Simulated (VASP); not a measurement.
# Al(111)-(r3xr3)R30-Gd surface alloy: relaxation and electronic structure

Wanted: how Al(111)-(r3xr3)R30-Gd surface alloy relaxes, and what it costs to take an electron out.

Program: VASP 6.6.1. Level of theory: PBE with D3(BJ), 4f electrons in the core; plane waves and PAW (Al, Gd_3). Results are calculated unless marked as measured.

### 1. The structure

The cell holds 12 atoms: 11 Al and 1 Gd. Its edges and angles: a = 4.960 Å, b = 4.960 Å, c = 25.515 Å, α = 90.0°, β = 90.0°, γ = 60.0°. Vacuum lies along c.

Coordinates:

```cif
data_structure
_symmetry_space_group_name_H-M 'P 1'
_symmetry_Int_Tables_number 1
_cell_length_a 4.9602
_cell_length_b 4.9602
_cell_length_c 25.5148
_cell_angle_alpha 90.000
_cell_angle_beta 90.000
_cell_angle_gamma 60.000
_cell_volume 543.66
loop_
_atom_site_label
_atom_site_type_symbol
_atom_site_fract_x
_atom_site_fract_y
_atom_site_fract_z
_atom_site_occupancy
Al1 Al 0.00000 0.00000 0.33314 1
Al2 Al 0.33333 0.33333 0.33314 1
Al3 Al 0.66667 0.66667 0.33314 1
Al4 Al 0.00000 0.66667 0.42478 1
Al5 Al 0.33333 0.00000 0.42478 1
Al6 Al 0.66667 0.33333 0.42478 1
Al7 Al 0.00000 0.33333 0.51643 1
Al8 Al 0.33333 0.66667 0.51643 1
Al9 Al 0.66667 0.00000 0.51643 1
Al10 Al 0.00000 0.00000 0.60807 1
Al11 Al 0.33333 0.33333 0.60807 1
Gd12 Gd 0.66667 0.66667 0.66686 1
```

### 2. Relaxing the slab

All atoms relax at the fixed cell.

INCAR reads:

```
SYSTEM = GdAl11
PREC = Normal
ENCUT = 300
EDIFF = 1E-05
NELM = 120
ISMEAR = -1
SIGMA = 0.1
LREAL = .FALSE.
ALGO = Fast
GGA = PE
IVDW = 12
NBANDS = 33
LASPH = .TRUE.
LORBIT = 11
LWAVE = .FALSE.
LCHARG = .FALSE.
KPAR = 4
IBRION = 2
NSW = 40
ISIF = 2
EDIFFG = -0.03
POTIM = 0.4
MAXMIX = 40
IDIPOL = 3
LDIPOL = .TRUE.
DIPOL = 0.5 0.5 0.476
```

POSCAR reads:

```
GdAl11
1.0
    4.9602167291      0.0000000000      0.0000000000
    2.4801083646      4.2956736957      0.0000000000
    0.0000000000      0.0000000000     25.5148057707
Al Gd
11 1
Direct
    0.0000000000      0.0000000000      0.3331399062
    0.3333333300      0.3333333300      0.3331399062
    0.6666666700      0.6666666700      0.3331399062
    0.0000000000      0.6666666700      0.4247835037
    0.3333333300      0.0000000000      0.4247835037
    0.6666666700      0.3333333300      0.4247835037
    0.0000000000      0.3333333300      0.5164271011
    0.3333333300      0.6666666700      0.5164271011
    0.6666666700      0.0000000000      0.5164271011
    0.0000000000      0.0000000000      0.6080706986
    0.3333333300      0.3333333300      0.6080706986
    0.6666666700      0.6666666700      0.6668600938
```

KPOINTS reads:

```
Automatic mesh
0
Gamma
9 9 1
0 0 0
```

The projector-augmented-wave data sets are Al and Gd_3 (PBE family, release 64).

On the command line:

```
mpirun -np 4 vasp_std
```

What it wrote:

```text
[banner, memory and clock lines left out]
running    4 mpi-ranks, on    1 nodes
 distrk:  each k-point on    1 cores,    4 groups
 distr:  one band on    1 cores,    1 groups

 POSCAR found type information on POSCAR AlGd
 POSCAR found :  2 types and      12 ions
 LDA part: xc-table for (Slater+PW92), standard interpolation
 POSCAR, INCAR and KPOINTS ok, starting setup
 FFT: planning ... GRIDC
 FFT: planning ... GRID_SOFT
 FFT: planning ... GRID
 WAVECAR not read
 entering main loop
       N       E                     dE             d eps       ncg     rms          rms(c)
DAV:   1     0.824040212080E+02    0.82404E+02   -0.11242E+04   888   0.607E+02
DAV:   2    -0.405371541459E+02   -0.12294E+03   -0.11737E+03  1012   0.137E+02
DAV:   3    -0.467571510991E+02   -0.62200E+01   -0.60255E+01  1096   0.277E+01
DAV:   4    -0.470214063178E+02   -0.26426E+00   -0.26344E+00  1304   0.621E+00
DAV:   5    -0.470287095668E+02   -0.73032E-02   -0.73009E-02  1320   0.940E-01    0.115E+01
RMM:   6    -0.541912062985E+02   -0.71625E+01   -0.23796E+01   963   0.751E+00    0.173E+01
RMM:   7    -0.443054635963E+02    0.98857E+01   -0.13198E+00   832   0.276E+00    0.860E+00
RMM:   8    -0.482967506547E+02   -0.39913E+01   -0.26796E+00   994   0.320E+00    0.963E+00
RMM:   9    -0.438111269112E+02    0.44856E+01   -0.82804E-01   989   0.200E+00    0.134E+00
RMM:  10    -0.437622240276E+02    0.48903E-01   -0.15496E-01  1029   0.988E-01    0.595E-01
RMM:  11    -0.437567223370E+02    0.55017E-02   -0.70393E-02   936   0.679E-01    0.348E-01
RMM:  12    -0.437494032581E+02    0.73191E-02   -0.17192E-02  1050   0.333E-01    0.192E-01
RMM:  13    -0.437503157601E+02   -0.91250E-03   -0.97698E-03   998   0.185E-01    0.128E-01
RMM:  14    -0.437510300764E+02   -0.71432E-03   -0.40091E-03   946   0.128E-01    0.930E-02
RMM:  15    -0.437518438755E+02   -0.81380E-03   -0.17067E-03   889   0.900E-02    0.636E-02
RMM:  16    -0.437521876796E+02   -0.34380E-03   -0.88288E-04   913   0.557E-02    0.222E-02
RMM:  17    -0.437526007901E+02   -0.41311E-03   -0.63261E-04   866   0.361E-02    0.145E-02
RMM:  18    -0.437528324036E+02   -0.23161E-03   -0.69309E-04   750   0.223E-02    0.172E-02
RMM:  19    -0.437529619922E+02   -0.12959E-03   -0.75616E-04   634   0.148E-02    0.142E-02
RMM:  20    -0.437530456906E+02   -0.83698E-04   -0.16284E-04   634   0.138E-02    0.107E-02
RMM:  21    -0.437530687406E+02   -0.23050E-04   -0.77364E-05   531   0.761E-03    0.755E-03
RMM:  22    -0.437530995953E+02   -0.30855E-04   -0.29940E-05   514   0.704E-03    0.495E-03
RMM:  23    -0.437531266442E+02   -0.27049E-04   -0.18245E-05   500   0.617E-03    0.186E-03
RMM:  24    -0.437531423829E+02   -0.15739E-04   -0.93182E-06   376   0.420E-03    0.196E-03
RMM:  25    -0.437531490681E+02   -0.66852E-05   -0.62261E-06   335   0.365E-03
   1 F= -.46863970E+02 E0= -.46728672E+02  d E =-.468640E+02
 curvature:   0.00 expect dE= 0.000E+00 dE for cont linesearch  0.000E+00
 trial: gam= 0.00000 g(F)=  0.562E-01 g(S)=  0.000E+00 ort = 0.000E+00 (trialstep = 0.100E+01)
 search vector abs. value=  0.562E-01
 bond charge predicted
       N       E                     dE             d eps       ncg     rms          rms(c)
DAV:   1    -0.437720827793E+02   -0.18940E-01   -0.26046E+00   924   0.604E+00    0.108E+00
RMM:   2    -0.438009351612E+02   -0.28852E-01   -0.25264E-01  1043   0.185E+00    0.644E-01
RMM:   3    -0.438004632449E+02    0.47192E-03   -0.49924E-02  1093   0.888E-01    0.179E-01
RMM:   4    -0.438016951136E+02   -0.12319E-02   -0.12917E-02  1229   0.395E-01    0.185E-01
RMM:   5    -0.438018489466E+02   -0.15383E-03   -0.16917E-03  1143   0.155E-01    0.156E-01
RMM:   6    -0.438018488322E+02    0.11447E-06   -0.56179E-04  1049   0.836E-02    0.864E-02
RMM:   7    -0.438019763879E+02   -0.12756E-03   -0.47605E-04   862   0.675E-02    0.797E-02
RMM:   8    -0.438019680392E+02    0.83487E-05   -0.20309E-04   840   0.475E-02    0.736E-02
RMM:   9    -0.438019835959E+02   -0.15557E-04   -0.81957E-05   769   0.283E-02    0.371E-02
RMM:  10    -0.438019889230E+02   -0.53271E-05   -0.24487E-05   603   0.170E-02
   2 F= -.46918498E+02 E0= -.46784154E+02  d E =-.545279E-01
[... from here on, the cycles between the ionic steps are left out ...]
   3 F= -.47061263E+02 E0= -.46929590E+02  d E =-.197292E+00
   4 F= -.47253783E+02 E0= -.47126508E+02  d E =-.389813E+00
   5 F= -.47234724E+02 E0= -.47118480E+02  d E =-.370754E+00
   6 F= -.47321251E+02 E0= -.47198620E+02  d E =-.457281E+00
   7 F= -.47424189E+02 E0= -.47308757E+02  d E =-.102938E+00
   8 F= -.47457511E+02 E0= -.47347332E+02  d E =-.136260E+00
   9 F= -.47504295E+02 E0= -.47397184E+02  d E =-.467834E-01
  10 F= -.47516789E+02 E0= -.47412054E+02  d E =-.592779E-01
  11 F= -.47557766E+02 E0= -.47456364E+02  d E =-.409771E-01
  12 F= -.47565443E+02 E0= -.47466147E+02  d E =-.486536E-01
  13 F= -.47568305E+02 E0= -.47469534E+02  d E =-.286205E-02
  14 F= -.47568469E+02 E0= -.47469607E+02  d E =-.302630E-02
 curvature:  -1.75 expect dE=-0.973E-03 dE for cont linesearch -0.295E-05
 trial: gam= 0.28569 g(F)=  0.556E-03 g(S)=  0.000E+00 ort = 0.544E-04 (trialstep = 0.412E+01)
 search vector abs. value=  0.730E-03
 bond charge predicted
       N       E                     dE             d eps       ncg     rms          rms(c)
DAV:   1    -0.442293453743E+02    0.17127E-02   -0.37053E-01   794   0.248E+00    0.520E-01
RMM:   2    -0.442318141089E+02   -0.24687E-02   -0.28214E-02  1060   0.722E-01    0.302E-01
RMM:   3    -0.442320684215E+02   -0.25431E-03   -0.67443E-03  1099   0.328E-01    0.426E-02
RMM:   4    -0.442322641498E+02   -0.19573E-03   -0.10124E-03  1183   0.125E-01    0.837E-02
RMM:   5    -0.442322776215E+02   -0.13472E-04   -0.19259E-04   784   0.550E-02    0.521E-02
RMM:   6    -0.442323986336E+02   -0.12101E-03   -0.84648E-05   649   0.333E-02    0.290E-02
RMM:   7    -0.442324685491E+02   -0.69915E-04   -0.30375E-05   605   0.198E-02    0.173E-02
RMM:   8    -0.442324915367E+02   -0.22988E-04   -0.10092E-05   548   0.128E-02    0.184E-02
RMM:   9    -0.442325058874E+02   -0.14351E-04   -0.41981E-06   484   0.884E-03    0.135E-02
RMM:  10    -0.442325186957E+02   -0.12808E-04   -0.22014E-06   438   0.642E-03    0.109E-02
RMM:  11    -0.442325322018E+02   -0.13506E-04   -0.21528E-06   436   0.540E-03    0.124E-02
RMM:  12    -0.442325355611E+02   -0.33593E-05   -0.93015E-07   355   0.451E-03
  15 F= -.47569488E+02 E0= -.47471062E+02  d E =-.101850E-02
 trial-energy change:   -0.001019  1 .order   -0.001100   -0.002353    0.000153
 step:   3.8104(harm=  3.8659)  dis= 0.01396  next Energy=   -47.569493 (dE=-0.102E-02)
 reached required accuracy - stopping structural energy minimisation
```

Run time: 2.5 min. Hardware: 4 MPI ranks of Intel Xeon 6975P-C (Granite Rapids), shared host; peak memory 1.2 GiB; 9.1 min of CPU time.

The logs omit lines about the potential files and the build; timing stands in the text.

From OUTCAR (step 2):

```text
ion  position               nearest neighbor table
   1  0.000  0.000  0.333-   2 2.86   3 2.86   6 2.86   5 2.86   4 2.86   3 2.86   2 2.86   2 2.86
                             3 2.86
   2  0.333  0.333  0.333-   3 2.86   3 2.86   1 2.86   5 2.86   4 2.86   1 2.86   1 2.86   6 2.86
                             3 2.86
   3  0.667  0.667  0.333-   2 2.86   2 2.86   1 2.86   4 2.86   5 2.86   1 2.86   1 2.86   6 2.86
                             2 2.86
   4  0.000  0.667  0.425-   6 2.86   5 2.86   9 2.86   8 2.86   3 2.86   1 2.86   2 2.86   6 2.86
                             5 2.86   5 2.86   6 2.86   7 2.86
   5  0.333  0.000  0.425-   6 2.86   4 2.86   7 2.86   8 2.86   1 2.86   2 2.86   3 2.86   4 2.86
                             6 2.86   4 2.86   6 2.86   9 2.86
   6  0.667  0.333  0.425-   5 2.86   4 2.86   7 2.86   9 2.86   1 2.86   4 2.86   5 2.86   4 2.86
                             5 2.86   8 2.86   2 2.86   3 2.86
   7  0.000  0.333  0.516-   8 2.86   9 2.86   5 2.86   6 2.86  11 2.86  10 2.86   9 2.86   8 2.86
                             9 2.86   8 2.86   4 2.86
   8  0.333  0.667  0.516-   9 2.86   7 2.86   4 2.86   5 2.86  10 2.86   7 2.86   9 2.86   9 2.86
                             7 2.86   6 2.86  11 2.86
   9  0.667  0.000  0.516-   8 2.86   7 2.86   4 2.86   6 2.86  10 2.86  11 2.86   7 2.86   7 2.86
                             8 2.86   8 2.86   5 2.86
  10  0.000  0.000  0.608-  11 2.86   8 2.86   9 2.86   7 2.86  11 2.86  11 2.86  12 3.23  12 3.23
                            12 3.23
  11  0.333  0.333  0.608-  10 2.86   7 2.86   9 2.86  10 2.86  10 2.86   8 2.86  12 3.23  12 3.23
                            12 3.23
  12  0.667  0.667  0.667-  11 3.23  11 3.23  10 3.23  10 3.23  10 3.23  11 3.23

  LATTYP: Found a hexagonal cell.
 ALAT       =     4.9602167291
 C/A-ratio  =     5.1438893024

 Subroutine GETGRP returns: Found  6 space group operations
 (whereof  3 operations were pure point group operations)

The static configuration has the point symmetry C_3 .
 The point group associated with its full space group is C_3v.

 Found     12 irreducible k-points:

   k-points           NKPTS =     12   k-points in BZ     NKDIM =     12   number of bands    NBANDS=     33

   dimension x,y,z NGX =    24 NGY =   24 NGZ =  108
   dimension x,y,z NGXF=    48 NGYF=   48 NGZF=  216

   ENCUT  =  300.0 eV  22.05 Ry    4.70 a.u.   7.01  7.01 36.03*2*pi/ulx,y,z

   NELECT =      42.0000    total number of electrons

 k-points in reciprocal lattice and weights: Automatic mesh
   0.00000000  0.00000000  0.00000000       0.012
   0.11111111  0.00000000  0.00000000       0.074
   0.22222222  0.00000000  0.00000000       0.074
   0.33333333  0.00000000  0.00000000       0.074
   0.44444444  0.00000000  0.00000000       0.074
   0.22222222  0.11111111  0.00000000       0.074
   0.33333333  0.11111111  0.00000000       0.148
   0.44444444  0.11111111  0.00000000       0.148
  -0.44444444  0.11111111  0.00000000       0.074
   0.44444444  0.22222222  0.00000000       0.074
  -0.44444444  0.22222222  0.00000000       0.148
  -0.33333333  0.33333333  0.00000000       0.025

 Edisp (eV)   -3.33740

 dipolmoment           0.000000      0.000000     -0.145745 electrons x Angstroem

 average (electrostatic) potential at core
       1 -79.8313       2 -79.8313       3 -79.7456       4 -79.6960       5 -79.6960
       6 -79.6960       7 -79.5882       8 -79.5882       9 -79.5882      10 -79.4132
      11 -79.4132      12 -39.0588

 E-fermi :   0.8891

 k-point     1 :       0.0000    0.0000    0.0000
  band No.  band energies     occupation
    ...
     21      -0.0827      1.99988
     22      -0.0827      1.99988
     23       0.6899      1.75980
     24       0.6899      1.75979
     25       0.7444      1.61890
     26       1.2021      0.08372
     27       1.4399      0.00807
     28       2.3009      0.00000
     29       2.4213      0.00000
     30       2.4213      0.00000
    ...

 k-point     2 :       0.1111    0.0000    0.0000
  band No.  band energies     occupation
    ...
     21       0.0619      1.99949
     22       0.2061      1.99784
     23       0.5084      1.95652
     24       0.7995      1.42002
     25       0.9210      0.84148
     26       1.6150      0.00141
     27       1.7517      0.00036
     28       2.0370      0.00002
     29       2.2797      0.00000
     30       2.6139      0.00000
    ...

 k-point     3 :       0.2222    0.0000    0.0000
  band No.  band energies     occupation
    ...
     19      -0.1367      1.99993
     20       0.1909      1.99814
     21       0.4366      1.97856
     22       0.9405      0.74819
     23       0.9875      0.54394
     24       1.2083      0.07891
     25       1.3091      0.02955
     26       1.8102      0.00020
     27       2.1349      0.00001
     28       2.4746      0.00000
    ...

 Edisp (eV)   -3.33695

  Total       0.43615     0.43615    -0.15533     0.00000     0.00000    -0.00000
  in kB       1.28537     1.28537    -0.45778     0.00000     0.00000    -0.00000
  external pressure =        0.70 kB  Pullay stress =        0.00 kB

  energy-cutoff  :      300.00
  volume of cell :      543.66
      direct lattice vectors                 reciprocal lattice vectors
     4.960216729  0.000000000  0.000000000     0.201604094 -0.116396178  0.000000000
     2.480108365  4.295673696  0.000000000     0.000000000  0.232792356  0.000000000
     0.000000000  0.000000000 25.514805771     0.000000000  0.000000000  0.039192930

 POSITION                                       TOTAL-FORCE (eV/Angst)
 -----------------------------------------------------------------------------------
      0.00000      0.00000      8.72832         0.000000      0.000000      0.000630
      2.48011      1.43189      8.72832         0.000000     -0.000000      0.000630
      4.96022      2.86378      8.69561         0.000000      0.000000      0.021166
      6.61216      2.86378     11.00141        -0.002414     -0.000000     -0.018592
      4.13424      4.29441     11.00141         0.001207     -0.002091     -0.018592
      4.13424      1.43315     11.00141         0.001207      0.002091     -0.018592
      5.76401      1.47157     13.22486        -0.005016      0.008687      0.007538
      3.35263      2.86378     13.22486         0.010031      0.000000      0.007538
      5.76401      4.25599     13.22486        -0.005016     -0.008687      0.007538
      0.00000      0.00000     15.34821         0.000000      0.000000      0.004424
      2.48011      1.43189     15.34821         0.000000     -0.000000      0.004424
      4.96022      2.86378     16.06133         0.000000      0.000000      0.001888
 -----------------------------------------------------------------------------------
    total drift:                               -0.000008     -0.000001      0.001028

  FREE ENERGIE OF THE ION-ELECTRON SYSTEM (eV)
  ---------------------------------------------------
  free  energy   TOTEN  =       -47.5694875243 eV

  energy  without entropy=      -47.3726364927  energy(sigma->0) =      -47.47106201

 reached required accuracy - stopping structural energy minimisation

 vacuum level on the upper side and lower side of the slab         3.374         4.604

 total charge
# of ion       s       p       d       tot
------------------------------------------
    1        0.456   0.312   0.000   0.768
    2        0.456   0.312   0.000   0.768
    3        0.459   0.312   0.000   0.771
    4        0.430   0.359   0.000   0.788
    5        0.430   0.359   0.000   0.788
    6        0.430   0.359   0.000   0.788
    7        0.429   0.368   0.000   0.797
    8        0.429   0.368   0.000   0.797
    9        0.429   0.368   0.000   0.797
   10        0.450   0.379   0.000   0.828
   11        0.450   0.379   0.000   0.828
   12        0.282   6.297   1.347   7.926
--------------------------------------------------
tot          5.131  10.169   1.347  16.646

[... 3 further parts left out ...]
```

CONTCAR:

```
GdAl11
   1.00000000000000
     4.9602167290999999    0.0000000000000000    0.0000000000000000
     2.4801083645999999    4.2956736956999997    0.0000000000000000
     0.0000000000000000    0.0000000000000000   25.5148057707000007
  Al              Gd
    11     1
Direct
     0.0000000000000000    0.0000000000000000    0.3420885649665409
     0.3333333300000021    0.3333333300000021    0.3420885649665409
     0.6666666699999979    0.6666666699999979    0.3408064962248814
     0.9997060431611723    0.6666666699999979    0.4311776745640082
     0.3336272868388297    0.9997060431611723    0.4311776745640082
     0.6666666699999979    0.3336272868388297    0.4311776745640082
     0.9907627550543171    0.3425705749456850    0.5183210369587580
     0.3425705749456850    0.6666666699999979    0.5183210369587580
     0.6666666699999979    0.9907627550543171    0.5183210369587580
     0.0000000000000000    0.0000000000000000    0.6015413202750368
     0.3333333300000021    0.3333333300000021    0.6015413202750368
     0.6666666699999979    0.6666666699999979    0.6294906227236703
```

The data set Gd_3 holds the 4f electrons frozen in the core, so no f bands or f moments appear. Dispersion corrections of this kind ignore metallic screening and tend to overbind metals. The run keeps the 6 symmetry operations of its start, so it cannot find a distortion of lower symmetry.

Relaxation path:

```
step  energy less that of the first step (eV)  largest force (eV/Å)
   1                                   0.0000                1.1150
   2                                  -0.0545                1.0478
   3                                  -0.1973                0.8585
   4                                  -0.3898                0.5200
   5                                  -0.3708                0.8229
   6                                  -0.4573                0.4266
   7                                  -0.5602                0.2348
   8                                  -0.5935                0.3260
   9                                  -0.6403                0.2506
  10                                  -0.6528                0.2800
  11                                  -0.6938                0.1176
  12                                  -0.7015                0.1022
  13                                  -0.7043                0.0690
  14                                  -0.7045                0.0671
  15                                  -0.7055                0.0212
```

The atoms that moved most (Å):

```
atom     dx      dy      dz  length
Gd12  0.000   0.000  -0.953   0.953
 Al1  0.000   0.000   0.228   0.228
 Al2  0.000   0.000   0.228   0.228
 Al3  0.000   0.000   0.196   0.196
Al10  0.000   0.000  -0.167   0.167
Al11  0.000   0.000  -0.167   0.167
 Al5  0.001  -0.001   0.163   0.163
 Al6  0.001   0.001   0.163   0.163
```

Final coordinates:

```cif
data_structure
_symmetry_space_group_name_H-M 'P 1'
_symmetry_Int_Tables_number 1
_cell_length_a 4.9602
_cell_length_b 4.9602
_cell_length_c 25.5148
_cell_angle_alpha 90.000
_cell_angle_beta 90.000
_cell_angle_gamma 60.000
_cell_volume 543.66
loop_
_atom_site_label
_atom_site_type_symbol
_atom_site_fract_x
_atom_site_fract_y
_atom_site_fract_z
_atom_site_occupancy
Al1 Al 0.00000 0.00000 0.34209 1
Al2 Al 0.33333 0.33333 0.34209 1
Al3 Al 0.66667 0.66667 0.34081 1
Al4 Al 0.99971 0.66667 0.43118 1
Al5 Al 0.33363 0.99971 0.43118 1
Al6 Al 0.66667 0.33363 0.43118 1
Al7 Al 0.99076 0.34257 0.51832 1
Al8 Al 0.34257 0.66667 0.51832 1
Al9 Al 0.66667 0.99076 0.51832 1
Al10 Al 0.00000 0.00000 0.60154 1
Al11 Al 0.33333 0.33333 0.60154 1
Gd12 Gd 0.66667 0.66667 0.62949 1
```

This step gave:

```yaml
electronic_cycles: 190
electrons: 42
free_energy_toten: -47.57 eV
energy_at_zero_smearing: -47.47 eV
fermi_energy: 0.8891 eV
labelled_metallic_from_the_levels_on_this_mesh: yes
dipole_moment: 0, 0, -0.1457 e·Å
```

The run ended after 15 ionic steps, 0.706 eV below its first step, once the forces on the free atoms met EDIFFG = -0.03.

Only the dipole across the slab is computed (IDIPOL = 3); zeros along the plane are no results.

VASP counts the dipole in electrons times Å, so a positive number points the physical dipole along −c.

(Part 1 of 3 ends here.)

[Lines on the potential files, build, host, timing and source positions are cut from VASP's logs without a mark.]

[Logs are printed without paths, hosts, clocks, repeated set-up lines and the standing remarks that a program may print on its own settings, such as how far it seeks lower states.]

[Hosts, paths, dates, database ids (printed as entryN), source tags and the programs' standing remarks are cut or masked in the printed files.]

[In band tables of VASP the shares of atoms and orbitals are scaled to a sum of 1 inside the atoms' spheres.]

[Runs that stopped without an error message from VASP are left out.]
